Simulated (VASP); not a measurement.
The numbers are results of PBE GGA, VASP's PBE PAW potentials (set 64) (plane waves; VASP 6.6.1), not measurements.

Input for VASP

**POSCAR**
```
CoPt
1
    2.6900000000     0.0000000000     0.0000000000
    0.0000000000     2.6900000000     0.0000000000
    0.0000000000     0.0000000000     3.7000000000
Co Pt
1 1
Direct
  0.0000000000   0.0000000000   0.0000000000
  0.5000000000   0.5000000000   0.5000000000
```

### INCAR
```
SYSTEM = CoPt
PREC = Accurate; ENCUT = 400; LREAL = .FALSE.
LASPH = .TRUE.
EDIFF = 1E-6; NELM = 100; ALGO = Normal
LMAXMIX = 6
ISMEAR = 1; SIGMA = 0.1
GGA = PE
MAGMOM = 2.0 0.0
ISPIN = 2
ISIF = 2
LWAVE = .FALSE.; LCHARG = .FALSE.; LORBIT = 10
```

### KPOINTS
```
K-points
0
Gamma
  10 10 8
0 0 0
```

POTCAR, in this order: Co Pt (PBE.64 set). Program: vasp_std.

What will the output report for the number of irreducible k-points (NKPTS), number of bands (NBANDS), largest plane-wave count, number of space-group operations, FFT grid (NGX, NGY, NGZ)?

```json
{
  "number of irreducible k-points (NKPTS)": "105",
  "number of bands (NBANDS)": "14",
  "largest_plane_wave_count": "505",
  "number_of_space_group_operations": "16",
  "FFT grid (NGX, NGY, NGZ)": "18 × 18 × 24"
}
```

The compound is CoPt in the L1_0 structure. The cell was not relaxed at this level.
